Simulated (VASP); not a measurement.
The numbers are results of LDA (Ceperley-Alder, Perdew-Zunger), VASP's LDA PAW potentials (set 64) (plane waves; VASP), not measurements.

A VASP calculation is set up with these files.

### INCAR
```
SYSTEM = CdI2
PREC = Accurate
ENCUT = 400
EDIFF = 1E-8
NELM = 100
ALGO = Normal
LREAL = .FALSE.
LASPH = .TRUE.
ISMEAR = 0
SIGMA = 0.05
LMAXMIX = 4
LWAVE = .FALSE.
LCHARG = .FALSE.
IBRION = 1
ISIF = 2
NSW = 30
EDIFFG = -0.001
```

**KPOINTS**
```
Automatic mesh
0
Gamma
6 6 3
0 0 0
```

File POSCAR:
```
CdI2
1
    2.0833495876    -3.6084676087     0.0000000000
    2.0833495876     3.6084676087     0.0000000000
    0.0000000000     0.0000000000     6.6426940578
Cd I
1 2
Direct
  0.0000000000   0.0000000000   0.0000000000
  0.3333330000   0.6666670000   0.2547151981
  0.6666670000   0.3333330000   0.7452848019
```

POTCAR, in this order: Cd I (LDA.64 set). Program: vasp_std.

### Question
What does the run give for the energy per atom (σ→0)?

### Answer

```
Property                       Result
---------------------  --------------
energy per atom (σ→0)  -2.390 eV/atom
```

**OSZICAR**
```
...
   2 F= -.71692278E+01 E0= -.71692278E+01  d E =-.184270E-04
       N       E                     dE             d eps       ncg     rms          rms(c)
DAV:   1    -0.716923078868E+01   -0.29459E-05   -0.47219E-03   580   0.307E-01    0.345E-02
DAV:   2    -0.716924694316E+01   -0.16154E-04   -0.18010E-04   679   0.697E-02    0.132E-02
DAV:   3    -0.716924665955E+01    0.28361E-06   -0.18531E-06   705   0.893E-03    0.875E-03
DAV:   4    -0.716924656386E+01    0.95695E-07   -0.52890E-07   704   0.409E-03    0.241E-03
DAV:   5    -0.716924656615E+01   -0.22951E-08   -0.60710E-08   599   0.130E-03
   3 F= -.71692466E+01 E0= -.71692466E+01  d E =-.187230E-04
```

The compound is CdI2 in the 1T layered structure. This run relaxes the ions in a fixed cell. Symmetry was kept, so distortions that lower it aren't found. The start is the result of an earlier pass.
